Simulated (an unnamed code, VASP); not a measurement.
## BeMoS3: VASP beside the unnamed code

Wanted: the spread between two codes on one cell, functional and k mesh. The cell is generated by rule, not measured, and may not be a known phase. The cell is taken from a series of runs on this material, whose earlier steps may have relaxed, scaled, displaced or heated it; both programs get it as it stands.

Main program and level: unnamed code; plane waves, with VASP 6.6.1 beside it; PBEsol.

## (1) The starting structure

It takes space group R3m (No. 160, trigonal). Conventional cell: a = 6.604 Å, b = 6.604 Å, c = 8.636 Å, α = 90.00°, β = 90.00°, γ = 120.00°. Nearest to Be lie 3 S at 1.99 Å. Mo has 6 S at 2.31 to 2.50 Å and 1 Be at 2.52 Å nearest. Nearest to S lie 1 Be at 1.99 Å and 2 Mo at 2.31 to 2.50 Å. Farther neighbours and most contacts between anions are not listed.

## (2) VASP: relaxation of cell and atoms, PBEsol, pair 1

The relaxed volume is the usual yardstick between codes: in a stiff, nearly cubic crystal its relative difference is about their pressure difference at one cell divided by the bulk modulus.

Lines of VASP's logs that name or quote its potential files are left out.

INCAR

```
SYSTEM = BeMoS3
PREC = Accurate
ENCUT = 600
EDIFF = 1E-07
NELM = 120
ISMEAR = 1
SIGMA = 0.15
LREAL = .FALSE.
ALGO = Normal
GGA = PS
NBANDS = 23
LASPH = .TRUE.
LORBIT = 11
LWAVE = .FALSE.
LCHARG = .FALSE.
ISIF = 3
IBRION = 2
NSW = 80
EDIFFG = -0.005
GGA_COMPAT = .FALSE.
NELMIN = 4
KPAR = 2
```

POSCAR

```
BeMoS3
1.0
    3.3021130000      1.9064760000      2.8787150000
   -3.3021130000      1.9064760000      2.8787150000
    0.0000000000     -3.8129520000      2.8787150000
Be Mo S
1 1 3
Direct
    0.3046105641      0.3046105641      0.3046105641
    0.0131417432      0.0131417432      0.0131417432
    0.5301786282      0.0519517962      0.0519517962
    0.0519517962      0.5301786282      0.0519517962
    0.0519517962      0.0519517962      0.5301786282
```

KPOINTS

```
Automatic mesh
0
Gamma
6 6 6
0 0 0
```

Potentials, in the order of the species: Be, Mo_sv and S (PBE family, release 64).

Launch:

```
$ mpirun -np 2 vasp_std
```

Numbers of over 12 decimals in the logs are rounded to 6 here.

The log of the run:

```text
[banner, memory and clock lines left out]
running    2 mpi-ranks, on    1 nodes
 distrk:  each k-point on    1 cores,    2 groups
 distr:  one band on    1 cores,    1 groups

 POSCAR found type information on POSCAR BeMoS
 POSCAR found :  3 types and       5 ions
|                                                                             |
|               ----> ADVICE to this user running VASP <----                  |
|                                                                             |
|     You enforced a specific xc type in the INCAR file but a different       |
|     [... a line on the potential file left out ...]
|     I HOPE YOU KNOW WHAT YOU ARE DOING!                                     |
|                                                                             |

 LDA part: xc-table for (Slater+PW92), standard interpolation
 POSCAR, INCAR and KPOINTS ok, starting setup
 FFT: planning ... GRIDC
 FFT: planning ... GRID_SOFT
 FFT: planning ... GRID
 WAVECAR not read
 entering main loop
       N       E                     dE             d eps       ncg     rms          rms(c)
DAV:   1     0.243943693413E+03    0.24394E+03   -0.17457E+04  1544   0.148E+03
DAV:   2    -0.164811921821E+02   -0.26042E+03   -0.25120E+03  1845   0.324E+02
DAV:   3    -0.323967339081E+02   -0.15916E+02   -0.15507E+02  1962   0.760E+01
DAV:   4    -0.327416578982E+02   -0.34492E+00   -0.34423E+00  1809   0.119E+01
DAV:   5    -0.327507504306E+02   -0.90925E-02   -0.90916E-02  1994   0.188E+00    0.237E+01
DAV:   6    -0.310728303938E+02    0.16779E+01   -0.15194E+01  1584   0.255E+01    0.105E+01
DAV:   7    -0.302129322534E+02    0.85990E+00   -0.63257E+00  1591   0.184E+01    0.764E+00
DAV:   8    -0.299485362637E+02    0.26440E+00   -0.60309E-01  1640   0.622E+00    0.172E+00
DAV:   9    -0.299494936735E+02   -0.95741E-03   -0.83361E-02  1836   0.158E+00    0.871E-01
DAV:  10    -0.299485356529E+02    0.95802E-03   -0.70244E-03  1703   0.649E-01    0.350E-01
DAV:  11    -0.299501525916E+02   -0.16169E-02   -0.14947E-03  1570   0.226E-01    0.101E-01
DAV:  12    -0.299507076475E+02   -0.55506E-03   -0.32627E-04  1753   0.973E-02    0.539E-02
DAV:  13    -0.299509722513E+02   -0.26460E-03   -0.40376E-04  1556   0.111E-01    0.266E-02
DAV:  14    -0.299509861054E+02   -0.13854E-04   -0.25307E-05  1907   0.337E-02    0.991E-03
DAV:  15    -0.299509952030E+02   -0.90976E-05   -0.12819E-05  1598   0.177E-02    0.634E-03
DAV:  16    -0.299509964960E+02   -0.12930E-05   -0.16729E-06  1843   0.664E-03    0.158E-03
DAV:  17    -0.299509966660E+02   -0.16996E-06   -0.18627E-07  1404   0.212E-03    0.819E-04
DAV:  18    -0.299509967173E+02   -0.51299E-07   -0.37126E-08  1340   0.112E-03
   1 F= -.29950997E+02 E0= -.29949367E+02  d E =-.299510E+02
[...]
2 F= -.29951039E+02 E0= -.29949401E+02  d E =-.426386E-04
[...]
3 F= -.29951071E+02 E0= -.29949436E+02  d E =-.741869E-04
[...]
4 F= -.29951071E+02 E0= -.29949436E+02  d E =-.742398E-04
[...]
5 F= -.29951079E+02 E0= -.29949445E+02  d E =-.754949E-05
[...]
6 F= -.29951079E+02 E0= -.29949445E+02  d E =-.755529E-05
 curvature:  -0.56 expect dE=-0.222E-05 dE for cont linesearch -0.675E-08
 trial: gam= 0.23837 g(F)=  0.378E-05 g(S)=  0.201E-06 ort = 0.429E-06 (trialstep = 0.949E+00)
 search vector abs. value=  0.505E-05
 bond charge predicted
       N       E                     dE             d eps       ncg     rms          rms(c)
DAV:   1    -0.299510802201E+02   -0.17017E-05   -0.95059E-04  1486   0.268E-01    0.125E-02
DAV:   2    -0.299510820879E+02   -0.18678E-05   -0.41101E-05  1619   0.515E-02    0.713E-03
DAV:   3    -0.299510812596E+02    0.82835E-06   -0.20915E-06  1710   0.116E-02    0.286E-03
DAV:   4    -0.299510812167E+02    0.42889E-07   -0.30824E-07  1448   0.380E-03
   7 F= -.29951081E+02 E0= -.29949452E+02  d E =-.270430E-05
 trial-energy change:   -0.000003  1 .order   -0.000003   -0.000004   -0.000002
 step:   1.8391(harm=  1.8391)  dis= 0.00074  next Energy=   -29.951082 (dE=-0.376E-05)
 reached required accuracy - stopping structural energy minimisation
```

From OUTCAR (step 2):

```text
ion  position               nearest neighbor table
   1  0.305  0.305  0.305-   3 1.99   4 1.99   5 1.99   2 2.52
   2  0.013  0.013  0.013-   3 2.31   4 2.31   5 2.31   4 2.50   3 2.50   5 2.50   1 2.52
   3  0.530  0.052  0.052-   1 1.99   2 2.31   2 2.50
   4  0.052  0.530  0.052-   1 1.99   2 2.31   2 2.50
   5  0.052  0.052  0.530-   1 1.99   2 2.31   2 2.50

  LATTYP: Found a trigonal (rhomboedric) cell.
 ALAT       =     4.7776147820
 COS(alpha) =     0.0445858371

 Subroutine GETGRP returns: Found  6 space group operations
 (whereof  6 operations were pure point group operations)

The static configuration has the point symmetry C_3v.

 Found     32 irreducible k-points:

   k-points           NKPTS =     32   k-points in BZ     NKDIM =     32   number of bands    NBANDS=     23

   dimension x,y,z NGX =    40 NGY =   40 NGZ =   40
   dimension x,y,z NGXF=    80 NGYF=   80 NGZF=   80

   ENCUT  =  600.0 eV  44.10 Ry    6.64 a.u.   9.54  9.54  9.54*2*pi/ulx,y,z

   NELECT =      34.0000    total number of electrons

 k-points in reciprocal lattice and weights: Automatic mesh
   0.00000000  0.00000000  0.00000000       0.005
   0.16666667 -0.00000000 -0.00000000       0.028
   0.33333333 -0.00000000  0.00000000       0.028
   0.50000000 -0.00000000  0.00000000       0.014
   0.16666667  0.16666667 -0.00000000       0.028
   0.33333333  0.16666667  0.00000000       0.056
   0.50000000  0.16666667  0.00000000       0.056
  -0.33333333  0.16666667 -0.00000000       0.056
  -0.16666667  0.16666667  0.00000000       0.028
[...]
-0.33333333  0.50000000  0.33333333       0.028
   0.50000000  0.50000000  0.50000000       0.005

 average (electrostatic) potential at core
       1 -36.3910       2 -78.3977       3 -87.8514       4 -87.8514       5 -87.8514

 E-fermi :   3.6184

 k-point     1 :       0.0000    0.0000    0.0000
  band No.  band energies     occupation
    ...
     15       1.8096      2.00000
     16       2.6008      2.00000
     17       3.2198      2.00111
     18       3.2198      2.00111
     19       3.4948      1.99216
     20       4.8198     -0.00000
     21       4.8198     -0.00000
     22       5.5135     -0.00000
     23       8.9379      0.00000

 k-point     2 :       0.1667   -0.0000   -0.0000
  band No.  band energies     occupation
    ...
     14       1.4609      2.00000
     15       1.7380      2.00000
     16       2.4966      2.00000
     17       2.8223      2.00000
     18       3.4523      2.06597
     19       3.7892     -0.06835
     20       4.8274     -0.00000
     21       5.4587     -0.00000
     22       5.9769     -0.00000
     23       8.9865      0.00000

 k-point     3 :       0.3333   -0.0000    0.0000
  band No.  band energies     occupation
    ...
     13       0.6249      2.00000
     14       0.9930      2.00000
     15       1.4928      2.00000
     16       2.4168      2.00000
     17       3.1570      2.00012
     18       3.7307      0.04886
     19       4.5726     -0.00000
     20       4.8899     -0.00000
     21       5.7397     -0.00000
     22       6.8042      0.00000
    ...

  Total       -0.0024954     -0.0024954      0.0068903      0.0000000      0.0000000      0.0000000
  in kB       -0.0367442     -0.0367442      0.1014598      0.0000000      0.0000000      0.0000000
  external PRESSURE =       0.0093238 kB  Pullay stress =       0.0000000 kB

  energy-cutoff  :      600.00
  volume of cell :      108.81
      direct lattice vectors                 reciprocal lattice vectors
     3.303053291  1.907018877  2.878962461     0.151375093  0.087396443  0.115782452
    -3.303053291  1.907018877  2.878962461    -0.151375093  0.087396443  0.115782452
    -0.000000000 -3.814037755  2.878962461     0.000000000 -0.174792886  0.115782452

 POSITION                                       TOTAL-FORCE (eV/Angst)
 -----------------------------------------------------------------------------------
     -0.00000      0.00000      2.63167        -0.000000      0.000000      0.000203
     -0.00000      0.00000      0.11395        -0.000000     -0.000000      0.003102
      1.58070      0.91262      1.82509         0.000132      0.000076     -0.001102
     -1.58070      0.91262      1.82509        -0.000132      0.000076     -0.001102
     -0.00000     -1.82523      1.82509         0.000000     -0.000152     -0.001102
 -----------------------------------------------------------------------------------
    total drift:                               -0.000000      0.000003     -0.000126

  FREE ENERGIE OF THE ION-ELECTRON SYSTEM (eV)
  ---------------------------------------------------
  free  energy   TOTEN  =       -29.9510812167 eV

  energy  without entropy=      -29.9461934408  energy(sigma->0) =      -29.94945196

 reached required accuracy - stopping structural energy minimisation

 total charge
# of ion       s       p       d       tot
------------------------------------------
    1        0.415   0.691   0.000   1.107
    2        2.290   6.190   3.911  12.391
    3        1.329   2.398   0.000   3.726
    4        1.329   2.398   0.000   3.726
    5        1.329   2.398   0.000   3.726
--------------------------------------------------
tot          6.691  14.075   3.911  24.677

[... 3 further parts left out ...]
```

The run keeps the 6 symmetry operations of its start, so it cannot find a distortion of lower symmetry.

## (3) the unnamed code: relaxation of cell and atoms, PBEsol, pair 1

The unnamed code runs on its default PAW (the set named soft_2) files.

The same cell, functional, mesh and smearing now go to the unnamed code, which takes its cutoff from its data sets.

input.yaml

```yaml
crystal:
  lattice:
    - [3.3021132646, 1.9064759822, 2.8787145886]
    - [-3.3021132646, 1.9064759822, 2.8787145886]
    - [0.0, -3.8129519644, 2.8787145886]
  atoms:
    - { symbol: Be, position: [0.3046105887, 0.3046105887, 0.3046105887] }
    - { symbol: Mo, position: [0.0131417704, 0.0131417704, 0.0131417704] }
    - { symbol: S, position: [0.5301786136, 0.0519518226, 0.0519518226] }
    - { symbol: S, position: [0.0519518226, 0.5301786136, 0.0519518226] }
    - { symbol: S, position: [0.0519518226, 0.0519518226, 0.5301786136] }
kpoints:
  mp_grid: { grid: [6, 6, 6] }
hamiltonian:
  xc: pbesol
scf:
  occupations: { method: methfessel_paxton, width: 0.15 }
output:
  forces: true
  stress: true
  eigenvalues: true
relax:
  adjacent_minimum: "off"
  f_tol: 0.001
  max_steps: 60
  cell: { stress_tol: 0.01 }
```

Launch:

```
$ dft run input.yaml --threads 8 --pin off --max-ram 14336MiB --backend cpu --events-out ev --progress --plain --runs-dir out
```

The log of the run:

```text
Engine: dft, x86_64-unknown-linux-gnu
Pseudopotentials: kind: paw
Pseudopotential: Be, paw, valence charge 2, recommended cutoff 420 eV (normal), Be.paw
Pseudopotential: Mo, paw, valence charge 14, recommended cutoff 420 eV (normal), Mo.paw
Pseudopotential: S, paw, valence charge 6, recommended cutoff 420 eV (normal), S.paw
Functional definition: PBEsol
  exchange = pbesol_x
  correlation = pbesol_c
Crystal: 5 atoms, lattice volume = 108.736 Å³
Basis set: ecut = 420 eV, 2097 PW (Γ), exchange–correlation on 64×64×64 points (8 copies of the dense FFT grid, shifted against one another)
Bands: 22, of which v1, the nominal top of the filled ones, is band 17 counted from 1 (16 counted from 0)
Symmetry: 6 space group operations
Space group: R3m (ITA 160), of the structure as read, at distance tolerance 4.8e-5 Å
k-points: 32 of 216 (time reversal used)
Non-local potential: Be, projectors of the file, l = 0: 2, l = 1: 2, l = 2: 1
Non-local potential: Mo, projectors of the file, l = 0: 3, l = 1: 2, l = 2: 2, l = 3: 1
Non-local potential: S, projectors of the file, l = 0: 2, l = 1: 2, l = 2: 2
PAW form: soft (Blöchl's): semilocal exchange-correlation on the pseudo side does not see the compensation charge
PAW frozen core: Be, regenerated for the run's functional, and the local potential with it (the file was generated under x = pbe(κ = 0.804, μ = 0.219515), c = pbe(β = 0.066725))
PAW frozen core: Mo, regenerated for the run's functional, and the local potential with it (the file was generated under x = pbe(κ = 0.804, μ = 0.219515), c = pbe(β = 0.066725))
PAW frozen core: S, regenerated for the run's functional, and the local potential with it (the file was generated under x = pbe(κ = 0.804, μ = 0.219515), c = pbe(β = 0.066725))
PAW one-centre angular grid: Be, 110 points (default); XC on 64 Gauss nodes
PAW one-centre angular grid: Mo, 590 points (default); XC on 64 Gauss nodes
PAW one-centre angular grid: S, 110 points (default); XC on 64 Gauss nodes
Initial density: superposition of atomic densities (neutral atoms: chi_scale 0, normalization atom), corrected by the library's trained network
Initial wavefunctions: pseudopotential atomic-orbital guess
Functional: x = pbesol(κ = 0.804, μ = 0.123457), c = pbesol(β = 0.046)
SCF iter   1: F=—  HF=-7643.585413 eV  |F-HF|=—  |Δ(HF+E_count)|=         —  Δρ=8.38e-3  dr2=1.48e-1  ethr=1.77e-3  ⟨swp⟩=6.5  Hψ=3704  notcnv=0
preconditioner: auto → LDOS  [metal: Δε(μ)=0.019 eV  Ē_g=7.552 eV  σ=0.150 eV  W_gap=0.11  n_scr=20 (ndim 8)  ℏωp=18.2 eV  f_vac=0.123  D(μ)=4.96/eV (n_scr^D=32)  β→1.0]
SCF iter   2: F=—  HF=-7643.569559 eV  |F-HF|=—  |Δ(HF+E_count)|=   1.59e-2  S|Δr|=    0.00e0  Δρ=5.10e-3  dr2=1.78e-2  ethr=4.34e-4  ⟨swp⟩=2.1  Hψ=1373  notcnv=0
SCF iter   3: F=—  HF=-7643.566634 eV  |F-HF|=—  |Δ(HF+E_count)|=   2.93e-3  S|Δr|=    0.00e0  Δρ=2.38e-3  dr2=1.19e-2  ethr=5.22e-5  ⟨swp⟩=2.0  Hψ=1153  notcnv=0
SCF iter   4: F=—  HF=-7643.565480 eV  |F-HF|=—  |Δ(HF+E_count)|=   1.15e-3  S|Δr|=    0.00e0  Δρ=1.22e-3  dr2=3.78e-3  ethr=3.49e-5  ⟨swp⟩=1.0  Hψ=699  notcnv=0
SCF iter   5: F=—  HF=-7643.565012 eV  |F-HF|=—  |Δ(HF+E_count)|=   4.68e-4  S|Δr|=    0.00e0  Δρ=4.64e-4  dr2=5.14e-4  ethr=1.11e-5  ⟨swp⟩=1.0  Hψ=699  notcnv=0
SCF iter   6: F=—  HF=-7643.564942 eV  |F-HF|=—  |Δ(HF+E_count)|=   7.01e-5  S|Δr|=    0.00e0  Δρ=1.50e-4  dr2=6.09e-5  ethr=1.51e-6  ⟨swp⟩=2.3  Hψ=892  notcnv=0
SCF iter   7: F=—  HF=-7643.564912 eV  |F-HF|=—  |Δ(HF+E_count)|=   3.04e-5  S|Δr|=    0.00e0  Δρ=5.15e-5  dr2=3.62e-6  ethr=1.79e-7  ⟨swp⟩=2.0  Hψ=1027  notcnv=0
SCF iter   8: F=—  HF=-7643.564912 eV  |F-HF|=—  |Δ(HF+E_count)|=   2.78e-7  S|Δr|=    0.00e0  Δρ=1.77e-5  dr2=7.44e-7  ethr=1.06e-8  ⟨swp⟩=2.0  Hψ=1084  notcnv=0
SCF iter   9: F=-7643.564912 eV  HF=-7643.564912 eV  |F-HF|=1.54e-8  |Δ(HF+E_count)|=   5.56e-8  S|Δr|=    0.00e0  Δρ=5.17e-6  dr2=4.99e-8  ethr=2.94e-10  ⟨swp⟩=4.2  Hψ=3053  notcnv=0
SCF 1 converged in 9 iterations: F = -7643.564912 eV  dr2 = 4.99e-8
  greatest PAW one-centre occupation: 0.999 electrons in one spin orbital (limit 2), on the Mo atom at site 1 (counted from 0), in its partial waves of l = 0
relax step   1: F+E_penalty+E_count = -7643.56491190 eV  Δ(F+E_penalty+E_count) = +0.000e0 eV  max|allowed force component| = 3.440e-3 eV/Å  Δτ_max = 0.0000 Å  P = +0.001 GPa  Ω = 108.736 Å³  (9 SCF iters, dr2 threshold 1.00e-7 eV, accepted)
[...]
relax step   2: F+E_penalty+E_count = -7643.56491288 eV  Δ(F+E_penalty+E_count) = -9.784e-7 eV  max|allowed force component| = 1.431e-3 eV/Å  Δτ_max = 0.0002 Å  P = +0.003 GPa  Ω = 108.730 Å³  energy of the carried Pulay correction = +2.929e-7 eV  (7 SCF iters, dr2 threshold 7.40e-10 eV, accepted)
[...]
relax step   3: F+E_penalty+E_count = -7643.56491298 eV  Δ(F+E_penalty+E_count) = -9.505e-8 eV  max|allowed force component| = 2.117e-4 eV/Å  Δτ_max = 0.0001 Å  P = -0.000 GPa  Ω = 108.731 Å³  energy of the carried Pulay correction = +2.369e-7 eV  (7 SCF iters, dr2 threshold 1.28e-10 eV, accepted)
[...]
relax step   4: F+E_penalty+E_count = -7643.56491262 eV  Δ(F+E_penalty+E_count) = +3.568e-7 eV  max|allowed force component| = 2.108e-4 eV/Å  Δτ_max = 0.0000 Å  P = -0.000 GPa  Ω = 108.731 Å³  stress off target by 8.79e-4 GPa  SCF on the basis re-selected at this cell (its energy is not comparable with the rows above)  (10 SCF iters)
basis re-selected at this cell: Δ(F+E_penalty+E_count) = +3.568e-7 eV, ΔP = +0.000 GPa vs the last step (what re-selecting the basis moved, of the pressure what is left beyond the Pulay correction that the steps carried, after the strain that the cell walked since its last selection, with what the two solves' SCF thresholds leave and, on support functions, any second-order correction that the steps lacked; it is no m [...]
SCF converged after 10 iterations
Stability not checked: this state was not tested for a lower state beside it, because cold or Methfessel-Paxton smearing, or corrected tetrahedra, fill the levels in a way that the test cannot read (fill_not_monotonic; see scf.lower_state_search)
Free energy (F): -7643.564913 eV
Harris-Foulkes:  -7643.564913 eV  (|F-HF|=1.82e-12)
Internal energy: -7643.560107 eV  (E = F + TS)
E sigma→0 (E₀):  -7643.563711 eV
Entropy (-TS):   -0.004806 eV (-0.961 meV/atom)
Fermi energy:    5.597822 eV
--- Per-component energies (eV) ---
  E_band       = -287.543165
  E_kinetic    = 782.196031
  E_local      = -2515.537559  (includes V_loc(G=0)·N_el)
  E_nonlocal   = 235.188290
  E_hartree    = 940.512921
  E_xc         = -488.637869
  E_vxc        = -509.031456  (∫ρ·V_xc dr)
  E_paw        = -4953.649461  (= ΣΔE_a)
  E_vpaw       = -161.384351  (= ΣTr[D̂ρ^β])
  E_aug_tail   = 0.000041  (compensation charges beyond the density's cutoff)
  E_ewald      = -1644.037179
  E_core_change = 0.404679  (= ΣΔE_core)
  E_smearing   = -0.004806  (= −TS)
  E_closure    = -0.000000  (closes the sum)
  Σ components = -7643.564913   (vs F -7643.564913, Δ=0.00e0)
--- Forces (eV/Å), atoms counted from 1 ---
  atom   1  Be     0.00000000     0.00000000     0.00004727
  atom   2  Mo    -0.00000000    -0.00000000     0.00018892
  atom   3  S     -0.00018257    -0.00010541    -0.00007871
  atom   4  S      0.00018257    -0.00010541    -0.00007871
  atom   5  S      0.00000000     0.00021081    -0.00007871
  max |Σ_I F_I| component: 4.28e-8 eV/Å
--- Stress (GPa, compression-positive) ---
       -0.000198       0.000000      -0.000000
        0.000000      -0.000198      -0.000000
       -0.000000      -0.000000      -0.000879
  P = ⅓ Tr σ = -0.0004 GPa (-0.004 kbar)
--- Band table (eV; the first three rows and the last of 32) ---
  k-point 0: bands = [... 13 lower, 3.7955, 3.7955, 4.5964, 5.2048, 5.2048, 5.4789, 6.8013, 6.8013, ... 1 higher]
  k-point 1: bands = [... 13 lower, 3.4484, 3.7257, 4.4878, 4.8038, 5.4365, 5.7762, 6.8090, 7.4399, ... 1 higher]
  k-point 2: bands = [... 13 lower, 2.9809, 3.4802, 4.4058, 5.1392, 5.7104, 6.5581, 6.8737, 7.7190, ... 1 higher]
  k-point 31: bands = [... 13 lower, 4.6883, 4.6883, 5.6418, 5.6840, 6.7263, 6.7263, 8.6685, 10.6095, ... 1 higher]
--- Relaxed structure (3 steps of the walk, 3 accepted, 1 SCFs on fresh bases) ---
  F+E_penalty+E_count = -7643.56491262 eV   max|allowed force component| = 2.108e-4 eV/Å   (the final SCF, on the basis selected at the relaxed cell)
  cell:  # Å, volume = 108.7314 Å³
    - [3.302042, 1.906435, 2.878717]
    - [-3.302042, 1.906435, 2.878717]
    - [0, -3.812870, 2.878717]
  atoms:
    - { symbol: Be, position: [0.304648, 0.304648, 0.304648] }
    - { symbol: Mo, position: [0.013132, 0.013132, 0.013132] }
    - { symbol: S, position: [0.530178, 0.051939, 0.051939] }
    - { symbol: S, position: [0.051939, 0.530178, 0.051939] }
    - { symbol: S, position: [0.051939, 0.051939, 0.530178] }
```

Wall time 3.3 s (8 threads of Intel Xeon Platinum 8559C (Emerald Rapids), shared host); peak memory 0.56 GiB.

## (4) Side by side

Known differences besides the potentials themselves: the cutoff is 420 eV in the unnamed code and 600 eV in VASP; the unnamed code makes its cores anew for this functional, VASP keeps those of its PBE data sets; the unnamed code adds a Pulay correction to the stress that steers its cell, VASP none. Total energies have different zeros and are not compared.

The two programs side by side:

| quantity | unnamed code | VASP | difference |
| --- | --- | --- | --- |
| volume (Å³) | 108.73 | 108.81 | -0.07 % |
| edge a after relaxation, in the typed setting (Å) | 4.778 | 4.779 | -0.02 % |

[end of part 1 of 2]

[Lines on the potential files, build, host, timing and source positions are cut from VASP's logs without a mark.]

[Logs are printed without paths, hosts, clocks, repeated set-up lines and the standing remarks that a program may print on its own settings, such as how far it seeks lower states.]

[Hosts, paths, dates, database ids (printed as entryN), source tags and the programs' standing remarks are cut or masked in the printed files.]

[VASP runs that did not converge can be left out without a line of their own.]
